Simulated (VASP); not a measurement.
# A slab model of 1T-GeClI monolayer, part 2 of 3

How does 1T-GeClI monolayer behave as a surface?

VASP 6.6.1; PBE; plane waves and PAW (I, Ge, Cl).

So far. Step 2 (Surface relaxation): The run ended after 15 ionic steps, 3.546 eV below its first step, once forces and stress met EDIFFG = -0.02.

**3. Potential and states of the slab**

A static run writes the electrostatic potential without exchange and correlation (LVHAR), which is flat in the vacuum and gives the level to count from. The dipole correction cancels the field that unlike faces would set up across the vacuum.

File INCAR:

```
SYSTEM = GeICl
PREC = Normal
ENCUT = 300
EDIFF = 1E-06
NELM = 120
ISMEAR = -1
SIGMA = 0.05
LREAL = .FALSE.
ALGO = Fast
GGA = PE
NBANDS = 22
LORBIT = 11
LWAVE = .FALSE.
LCHARG = .TRUE.
IDIPOL = 3
LDIPOL = .TRUE.
DIPOL = 0.5 0.5 0.504
LVHAR = .TRUE.
LVACPOTAV = .TRUE.
LELF = .TRUE.
NEDOS = 1500
```

File POSCAR:

```
GeICl
1.0
    4.1332432527      0.0000000000      0.0000000000
   -2.0666216263      3.5794936568      0.0000000000
    0.0000000000      0.0000000000     20.3008001343
I Ge Cl
1 1 1
Direct
    0.6666666667      0.3333333333      0.4219387722
    0.0000000000      0.0000000000      0.5125364027
    0.3333333333      0.6666666667      0.5781338294
```

File KPOINTS:

```
Automatic mesh
0
Gamma
12 12 1
0 0 0
```

Potentials, in the order of the species: I, Ge and Cl (PBE family, release 64).

Run with:

```console
$ mpirun -np 2 vasp_std
```

What it wrote:

```text
[banner, memory and clock lines left out]
running    2 mpi-ranks, on    1 nodes
 distrk:  each k-point on    2 cores,    1 groups
 distr:  one band on    1 cores,    2 groups

 POSCAR found type information on POSCAR I GeCl
 POSCAR found :  3 types and       3 ions
 LDA part: xc-table for (Slater+PW92), standard interpolation
 POSCAR, INCAR and KPOINTS ok, starting setup
 FFT: planning ... GRIDC
 FFT: planning ... GRID_SOFT
 FFT: planning ... GRID
 WAVECAR not read
 entering main loop
       N       E                     dE             d eps       ncg     rms          rms(c)
DAV:   1     0.102559694453E+03    0.10256E+03   -0.40570E+03   836   0.370E+02
DAV:   2     0.460318056537E+01   -0.97957E+02   -0.91207E+02  1190   0.993E+01
DAV:   3    -0.944525790688E+01   -0.14048E+02   -0.13898E+02  1066   0.423E+01
DAV:   4    -0.978228455762E+01   -0.33703E+00   -0.33690E+00  1134   0.810E+00
DAV:   5    -0.978435535109E+01   -0.20708E-02   -0.20708E-02  1196   0.601E-01    0.494E+00
RMM:   6    -0.949959477340E+01    0.28476E+00   -0.38460E-01  1014   0.189E+00    0.299E+00
RMM:   7    -0.949818040587E+01    0.14144E-02   -0.96648E-02  1099   0.978E-01    0.127E+00
RMM:   8    -0.949796213536E+01    0.21827E-03   -0.12804E-02  1082   0.486E-01    0.163E-01
RMM:   9    -0.949795407832E+01    0.80570E-05   -0.11091E-03  1264   0.159E-01    0.711E-02
RMM:  10    -0.949826295258E+01   -0.30887E-03   -0.43084E-04  1106   0.899E-02    0.318E-02
RMM:  11    -0.949836942360E+01   -0.10647E-03   -0.84047E-05  1184   0.440E-02    0.110E-02
RMM:  12    -0.949848183012E+01   -0.11241E-03   -0.32896E-05  1190   0.244E-02    0.811E-03
RMM:  13    -0.949850644733E+01   -0.24617E-04   -0.89606E-06  1181   0.123E-02    0.286E-03
RMM:  14    -0.949855731539E+01   -0.50868E-04   -0.88412E-06  1137   0.982E-03    0.215E-03
RMM:  15    -0.949857721847E+01   -0.19903E-04   -0.42958E-06  1113   0.619E-03    0.140E-03
RMM:  16    -0.949858888748E+01   -0.11669E-04   -0.11936E-06  1040   0.338E-03    0.139E-03
RMM:  17    -0.949859338566E+01   -0.44982E-05   -0.37478E-07  1030   0.206E-03    0.767E-04
RMM:  18    -0.949859818774E+01   -0.48021E-05   -0.14174E-07   988   0.135E-03    0.582E-04
RMM:  19    -0.949859882277E+01   -0.63503E-06   -0.15066E-08   836   0.708E-04
|                                                                             |
|           W    W    AA    RRRRR   N    N  II  N    N   GGGG   !!!           |
|           W    W   A  A   R    R  NN   N  II  NN   N  G    G  !!!           |
|           W    W  A    A  R    R  N N  N  II  N N  N  G       !!!           |
|           W WW W  AAAAAA  RRRRR   N  N N  II  N  N N  G  GGG   !            |
|           WW  WW  A    A  R   R   N   NN  II  N   NN  G    G                |
|           W    W  A    A  R    R  N    N  II  N    N   GGGG   !!!           |
|                                                                             |
|     Did not find any points to average over, which means that no vacuum     |
|     field-free region was found. Please increase the size of  your cell     |
|     in the dimension of the dipole correction to obtain accurate            |
|     workfunction values.                                                    |
|                                                                             |

   1 F= -.94985988E+01 E0= -.94985988E+01  d E =-.893669E-10
```

It took 28 s on 2 MPI ranks of AMD EPYC 7R43, shared host; peak memory 0.29 GiB.

OUTCAR, selected parts (step 3):

```text
  LATTYP: Found a hexagonal cell.
 ALAT       =     4.1332432527
 C/A-ratio  =     4.9115909452

The static configuration has the point symmetry C_3v.

 Found     19 irreducible k-points:

   k-points           NKPTS =     19   k-points in BZ     NKDIM =     19   number of bands    NBANDS=     22

   dimension x,y,z NGX =    18 NGY =   18 NGZ =   90
   dimension x,y,z NGXF=    36 NGYF=   36 NGZF=  180

   ENCUT  =  300.0 eV  22.05 Ry    4.70 a.u.   5.84  5.84 28.67*2*pi/ulx,y,z

   NELECT =      18.0000    total number of electrons

 dipolmoment           0.000000      0.000000      0.053549 electrons x Angstroem

 E-fermi :  -2.9108

 k-point     1 :       0.0000    0.0000    0.0000
  band No.  band energies     occupation
    ...
      5      -6.0302      2.00000
      6      -5.4772      2.00000
      7      -4.5956      2.00000
      8      -4.3395      2.00000
      9      -4.3395      2.00000
     10      -1.4634      0.00000
     11      -0.5632      0.00000
     12      -0.5632      0.00000
     13       1.7282      0.00000
     14       2.4118      0.00000
    ...

 k-point     2 :       0.0833    0.0000    0.0000
  band No.  band energies     occupation
    ...
      5      -6.0796      2.00000
      6      -5.4579      2.00000
      7      -4.8415      2.00000
      8      -4.3830      2.00000
      9      -4.2460      2.00000
     10      -1.2480      0.00000
     11      -0.5645      0.00000
     12      -0.4790      0.00000
     13       1.8233      0.00000
     14       2.4895      0.00000
    ...

  Total       -0.0720287     -0.0720287     -0.0705655     -0.0000000     -0.0000000      0.0000000
  in kB       -0.3842294     -0.3842294     -0.3764239     -0.0000000     -0.0000000      0.0000000
  external PRESSURE =      -0.3816276 kB  Pullay stress =       0.0000000 kB

  energy-cutoff  :      300.00
  volume of cell :      300.35
      direct lattice vectors                 reciprocal lattice vectors
     4.133243253  0.000000000  0.000000000     0.241940757  0.139684561  0.000000000
    -2.066621626  3.579493657  0.000000000     0.000000000  0.279369122  0.000000000
     0.000000000  0.000000000 20.300800134     0.000000000  0.000000000  0.049259142

 POSITION                                       TOTAL-FORCE (eV/Angst)
 -----------------------------------------------------------------------------------
      2.06662      1.19316      8.56569        -0.000000      0.000000      0.004242
      0.00000      0.00000     10.40490         0.000000      0.000000     -0.017070
     -0.00000      2.38633     11.73658        -0.000000      0.000000      0.012828
 -----------------------------------------------------------------------------------
    total drift:                                0.000003      0.000003      0.000709

  FREE ENERGIE OF THE ION-ELECTRON SYSTEM (eV)
  ---------------------------------------------------
  free  energy   TOTEN  =        -9.4985988228 eV

  energy  without entropy=       -9.4985988227  energy(sigma->0) =       -9.49859882

 vacuum level on the upper side and lower side of the slab         2.865         2.208

 total charge
# of ion       s       p       d       tot
------------------------------------------
    1        1.516   2.746   0.016   4.279
    2        1.415   0.553   0.051   2.018
    3        1.608   3.474   0.000   5.081
--------------------------------------------------
tot          4.539   6.773   0.067  11.379

[... 1 part as in an earlier step ...]

[... 7 further parts left out ...]
```

This step gave:

```yaml
electronic_cycles: 19
free_energy_toten: -9.499 eV
fermi_energy: -2.911 eV
dipole_moment: 0, 0, 0.05355 e·Å
vacuum_levels: 2.865, 2.208 eV
ionisation_potentials_of_the_upper_and_lower_face: 6.894, 6.237 eV
electron_affinities_of_the_upper_and_lower_face: 4.328, 3.671 eV
```

The density of states has structure finer than the step of the table below, so its rows give means over 1 eV, whole bins alone (the curve runs from -12.0 to 10.5 eV). Peaks (eV: height): total -1.2: 7.04, 4.5: 5.91, 9.4: 5.90, 10.3: 7.30; I s -11.3: 3.21; I p -2.2: 0.513, -1.2: 2.24, -0.1: 1.51, 4.5: 0.539; Ge s -7.0: 1.96, -0.1: 0.851; Ge p -3.4: 0.325, 3.8: 1.50, 4.2: 1.84, 4.5: 1.93.

Table of density of states by energy, zero at the valence-band top; means over each step; values in states/eV/cell:

```
energy (eV)    total      I s      I p     Ge s     Ge p    Cl p
        -11     1.24    0.898  0.00180   0.0117  0.00588  4.9e-4
        -10        0        0        0        0        0       0
         -9        0        0        0        0        0       0
         -8   1.9e-4        0   3.2e-6   1.0e-4        0  1.3e-5
         -7     1.63   0.0470   0.0498    0.838   3.7e-4  0.0924
         -6    0.372   0.0263   0.0134    0.179   8.4e-5  0.0182
         -5        0        0        0        0        0       0
         -4    0.340  0.00166   0.0470   1.7e-4   0.0324  0.0855
         -3     3.07   0.0110    0.302  0.00353    0.262    1.08
         -2     2.49  0.00591    0.300  0.00772    0.150   0.992
         -1     4.03  0.00433     1.40   0.0530   0.0572   0.817
          0     2.07   4.8e-4    0.627    0.283   0.0335   0.387
          1        0        0        0        0        0       0
          2  0.00300   1.5e-4   1.1e-4   1.5e-5   9.7e-4       0
          3     1.26   0.0204   0.0951  0.00226    0.417  0.0451
          4     3.89   0.0395    0.315  0.00288     1.39   0.335
          5    0.848   0.0135   0.0776  0.00126    0.276   0.101
          6     1.06  0.00215   0.0263  0.00146   0.0118  0.0112
          7     2.83  0.00652   0.0608  0.00474   0.0318  0.0424
          8     4.28   0.0151    0.106  0.00564   0.0567  0.0728
          9     4.80   0.0145    0.115   0.0121   0.0845  0.0593
         10     5.10   0.0100   0.0515   0.0109   0.0842  0.0404
```

Zero at the Fermi level. The planar average of the electrostatic potential by height:

height (Å), planar average of the electrostatic potential (eV) and a bar from the least value:
```
      0.0        5.4 #############################
      0.5        5.1 #############################
      1.0        5.1 #############################
      1.5        5.1 #############################
      2.0        5.1 #############################
      2.5        5.1 #############################
      3.0        5.1 #############################
      3.5        5.1 #############################
      4.0        5.1 #############################
      4.5        5.1 #############################
      5.0        5.1 #############################
      5.5        5.1 #############################
      6.0        5.1 #############################
      6.5        5.0 #############################
      7.0        4.6 ############################
      7.5        2.9 #########################
      8.0       -5.2 ###########
      8.5      -12.0 
      9.0       -8.6 ######
      9.5       -1.4 ##################
     10.0       -3.3 ###############
     10.5       -3.3 ###############
     11.0       -3.5 ##############
     11.5       -6.1 ##########
     12.0       -4.4 #############
     12.5        3.2 ##########################
     13.0        5.3 #############################
     13.5        5.7 ##############################
     14.0        5.8 ##############################
     14.5        5.8 ##############################
     15.0        5.8 ##############################
     15.5        5.8 ##############################
     16.0        5.8 ##############################
     16.5        5.8 ##############################
     17.0        5.8 ##############################
     17.5        5.8 ##############################
     18.0        5.8 ##############################
     18.5        5.8 ##############################
     19.0        5.8 ##############################
     19.5        5.8 ##############################
     20.0        5.7 ##############################
```

Density of states in the PAW spheres, an atom over height of the layer and energy from the Fermi level.

Ten even steps from '_' (0.00 states/eV) to '@' (1.77 states/eV), each cell a mean:
```
______
______
______
______
++----
++..::
**__::
@@__##
::__--
..__++
::..%%
....##
....==
....::
______
______
______
______
______
______
__::__
__==__
```
Columns: height of the layer (Å) from 8.6 to 11.7 (not evenly spaced); rows upwards: energy from the Fermi level (eV) from -7.9 to 0.5.

Valence density in the ca plane at fractional y = 0.000, with atoms of Ge within 0.2 Å of it. It is the smooth field of the valence electrons, not physical close to the nuclei.

Values in e/Å³, 6 rows by 16 columns, each cell a mean:
```
0.00 0.00 0.00 0.00 0.01 0.05 0.20 0.27 0.22 0.02 0.00 0.00 0.00 0.00 0.00 0.00
0.00 0.00 0.00 0.00 0.04 0.14 0.16 0.20 0.14 0.05 0.01 0.00 0.00 0.00 0.00 0.00
0.00 0.00 0.00 0.01 0.08 0.28 0.19 0.08 0.18 0.12 0.01 0.00 0.00 0.00 0.00 0.00
0.00 0.00 0.00 0.01 0.07 0.25 0.18 0.09 0.16 0.10 0.01 0.00 0.00 0.00 0.00 0.00
0.00 0.00 0.00 0.00 0.03 0.10 0.17 0.26 0.16 0.04 0.00 0.00 0.00 0.00 0.00 0.00
0.00 0.00 0.00 0.00 0.01 0.04 0.21 0.21 0.23 0.02 0.00 0.00 0.00 0.00 0.00 0.00
```
Columns run along c (16.0 Å, from fractional 0.15 to 0.94 of the cell), rows up along a (4.1 Å). Atoms in or near the plane, at fractional coordinates: Ge at (0.51, 0.00).

Electrostatic potential energy in the ca plane at fractional y = 0.000, with atoms of Ge within 0.2 Å of it. With pseudopotentials it is smooth inside the atoms' cores, unlike the true potential.

Ten even steps from '0' (-22 eV) to '9' (3 eV), each cell a mean:
```
99999999999999999999873024017899999999999999
99999999999999999999886100057899999999999999
99999999999999999998887654678999999999999999
99999999999999999987788888888999999999999999
99999999999999999877678888888899999999999999
99999999999999999876678899988899999999999999
99999999999999999887778888888999999999999999
99999999999999999988888766788999999999999999
99999999999999999999887411368999999999999999
99999999999999999999875000037899999999999999
99999999999999999999872058016899999999999999
```
Columns run along c (16.0 Å, from fractional 0.07 to 0.86 of the cell; values clipped at the 3rd and 97th percentile), rows up along a (4.1 Å). Atoms in or near the plane, at fractional coordinates: Ge at (0.51, 0.00).

ELF in the ca plane at fractional y = 0.000, with atoms of Ge within 0.2 Å of it. It is the smooth field of the valence electrons, not physical close to the nuclei.

Ten even steps from '0' (0.00 × 1e-1) to '9' (9.46 × 1e-1), each cell a mean:
```
00000000000000000000026999995100000000000000
00000000000000000111125899863100000000000000
00000000000000002345543566532211000000000000
00000000000000124678764221234543200000000000
00000000000000136788876200256765310000000000
00000000000331246788886200257765310000000000
00000000000000025688875211235664430000000000
00000000000001113566653344322321000000000000
00000000000000000123224789752100010000000000
00000000000000000000126999984100000000000000
00010000000000000000037999996100000000000000
```
Columns run along c (16.0 Å, from fractional 0.07 to 0.86 of the cell), rows up along a (4.1 Å). Atoms in or near the plane, at fractional coordinates: Ge at (0.51, 0.00).

The map of layer states is cut here 0.5 eV above the Fermi level, so it leaves out the states above that.

The vacuum level lies 6.89 eV above the highest filled level at the upper face; the two faces differ by 0.66 eV, the step that the slab's dipole of 0.054 e·Å makes.

VASP counts the dipole in electrons times Å, so a positive number points the physical dipole along −c.

The program found no field-free point at its default tolerance, but its printed level agrees with the flat part of the planar average.

**4. The slab in a field, field -0.1**

A field across the slab, with the atoms held, gives the electronic response: the dipole changes linearly with the field, and the energy has a linear term from the slab's own dipole and a quadratic one from its polarisability.

File INCAR:

```
SYSTEM = GeICl
PREC = Normal
ENCUT = 300
EDIFF = 1E-06
NELM = 120
ISMEAR = -1
SIGMA = 0.05
LREAL = .FALSE.
ALGO = Fast
GGA = PE
NBANDS = 15
LORBIT = 11
LWAVE = .FALSE.
LCHARG = .FALSE.
KPAR = 2
IDIPOL = 3
LDIPOL = .TRUE.
DIPOL = 0.5 0.5 0.504
EFIELD = -0.1
LVHAR = .TRUE.
```

POSCAR is that of step 3.

KPOINTS is that of step 3.

Run with:

```console
$ mpirun -np 2 vasp_std
```

What it wrote:

```text
[... set-up lines as in an earlier step ...]
 entering main loop
       N       E                     dE             d eps       ncg     rms          rms(c)
DAV:   1     0.113618024851E+03    0.11362E+03   -0.43158E+03   578   0.545E+02
DAV:   2     0.592473356845E+01   -0.10769E+03   -0.10179E+03   949   0.127E+02
DAV:   3    -0.941011514583E+01   -0.15335E+02   -0.15213E+02   689   0.599E+01
DAV:   4    -0.976161616614E+01   -0.35150E+00   -0.35121E+00   770   0.117E+01
DAV:   5    -0.976773967374E+01   -0.61235E-02   -0.61232E-02   808   0.153E+00    0.481E+00
RMM:   6    -0.949286912273E+01    0.27487E+00   -0.44513E-01   648   0.286E+00    0.304E+00
RMM:   7    -0.949661398006E+01   -0.37449E-02   -0.13727E-01   670   0.161E+00    0.121E+00
RMM:   8    -0.949517320361E+01    0.14408E-02   -0.19648E-02   655   0.796E-01    0.159E-01
RMM:   9    -0.949483699795E+01    0.33621E-03   -0.16971E-03   753   0.273E-01    0.627E-02
RMM:  10    -0.949500703077E+01   -0.17003E-03   -0.48597E-04   737   0.136E-01    0.298E-02
RMM:  11    -0.949509127856E+01   -0.84248E-04   -0.92695E-05   735   0.639E-02    0.854E-03
RMM:  12    -0.949513870278E+01   -0.47424E-04   -0.29423E-05   748   0.337E-02    0.547E-03
RMM:  13    -0.949516737048E+01   -0.28668E-04   -0.85529E-06   664   0.180E-02    0.276E-03
RMM:  14    -0.949519535011E+01   -0.27980E-04   -0.52387E-06   622   0.119E-02    0.136E-03
RMM:  15    -0.949521144845E+01   -0.16098E-04   -0.28831E-06   592   0.775E-03    0.110E-03
RMM:  16    -0.949521782146E+01   -0.63730E-05   -0.76999E-07   531   0.438E-03    0.843E-04
RMM:  17    -0.949522192452E+01   -0.41031E-05   -0.46255E-07   513   0.309E-03    0.544E-04
RMM:  18    -0.949522286091E+01   -0.93639E-06   -0.77259E-08   374   0.176E-03
   1 F= -.94952229E+01 E0= -.94952229E+01  d E =-.824390E-10
```

Wall time 18 s (2 MPI ranks); peak memory 0.3 GiB; 34 s of CPU time.

OUTCAR, selected parts (step 4):

```text
The static configuration has the point symmetry C_3v.

 Found     19 irreducible k-points:

   NELECT =      18.0000    total number of electrons

 dipolmoment           0.000000      0.000000      0.013586 electrons x Angstroem

 E-fermi :  -2.9267

 k-point     1 :       0.0000    0.0000    0.0000
  band No.  band energies     occupation
    ...
      5      -6.0321      2.00000
      6      -5.4796      2.00000
      7      -4.6239      2.00000
      8      -4.3687      2.00000
      9      -4.3687      2.00000
     10      -1.4822      0.00000
     11      -0.5809      0.00000
     12      -0.5809      0.00000
     13       1.4560      0.00000
     14       2.4910      0.00000
    ...

 k-point     2 :       0.0833    0.0000    0.0000
  band No.  band energies     occupation
    ...
      5      -6.0819      2.00000
      6      -5.4621      2.00000
      7      -4.8719      2.00000
      8      -4.4117      2.00000
      9      -4.2708      2.00000
     10      -1.2657      0.00000
     11      -0.5846      0.00000
     12      -0.4967      0.00000
     13       1.5486      0.00000
     14       2.5686      0.00000
    ...

  Total       -0.0805287     -0.0805287     -0.0690066     -0.0000000      0.0000000      0.0000000
  in kB       -0.4295713     -0.4295713     -0.3681081     -0.0000000      0.0000000      0.0000000
  external PRESSURE =      -0.4090836 kB  Pullay stress =       0.0000000 kB

 POSITION                                       TOTAL-FORCE (eV/Angst)
 -----------------------------------------------------------------------------------
      2.06662      1.19316      8.56569         0.000000      0.000000     -0.012454
      0.00000      0.00000     10.40490         0.000000      0.000000      0.021796
     -0.00000      2.38633     11.73658        -0.000000      0.000000     -0.009342
 -----------------------------------------------------------------------------------
    total drift:                                0.000002      0.000004      0.001113

  FREE ENERGIE OF THE ION-ELECTRON SYSTEM (eV)
  ---------------------------------------------------
  free  energy   TOTEN  =        -9.4952228609 eV

  energy  without entropy=       -9.4952228608  energy(sigma->0) =       -9.49522286

 vacuum level on the upper side and lower side of the slab         3.598         1.490

 total charge
# of ion       s       p       d       tot
------------------------------------------
    1        1.516   2.748   0.016   4.280
    2        1.415   0.552   0.051   2.018
    3        1.608   3.472   0.000   5.080
--------------------------------------------------
tot          4.539   6.772   0.067  11.378

[... 8 parts as in an earlier step ...]

[... 5 further parts left out ...]
```

This step gave:

```yaml
electronic_cycles: 18
free_energy_toten: -9.495 eV
fermi_energy: -2.927 eV
dipole_moment: 0, 0, 0.01359 e·Å
gap_on_the_k_mesh: 2.567 eV
least_direct_gap_on_the_k_mesh: 2.886 eV
```

Zero at the Fermi level. Table of planar average of the electrostatic potential by height:

| height (Å) | planar average of the electrostatic potential (eV) |
| --- | --- |
| 0 | 5.47 |
| 1 | 4.47 |
| 2 | 4.57 |
| 3 | 4.67 |
| 4 | 4.77 |
| 5 | 4.87 |
| 6 | 4.94 |
| 7 | 4.54 |
| 8 | -5.22 |
| 9 | -8.62 |
| 10 | -3.32 |
| 11 | -3.48 |
| 12 | -4.37 |
| 13 | 5.38 |
| 14 | 5.92 |
| 15 | 6.04 |
| 16 | 6.14 |
| 17 | 6.24 |
| 18 | 6.34 |
| 19 | 6.44 |
| 20 | 6.38 |

Energy at zero smearing: -9.49522 eV.

(Part 2 of 3 ends here.)

[Lines on the potential files, build, host, timing and source positions are cut from VASP's logs without a mark.]

[Logs are printed without paths, hosts, clocks, repeated set-up lines and the standing remarks that a program may print on its own settings, such as how far it seeks lower states.]

[Hosts, paths, dates, database ids (printed as entryN), source tags and the programs' standing remarks are cut or masked in the printed files.]

[Runs that stopped without an error message from VASP are left out.]

[In band tables of VASP the shares of atoms and orbitals are scaled to a sum of 1 inside the atoms' spheres.]
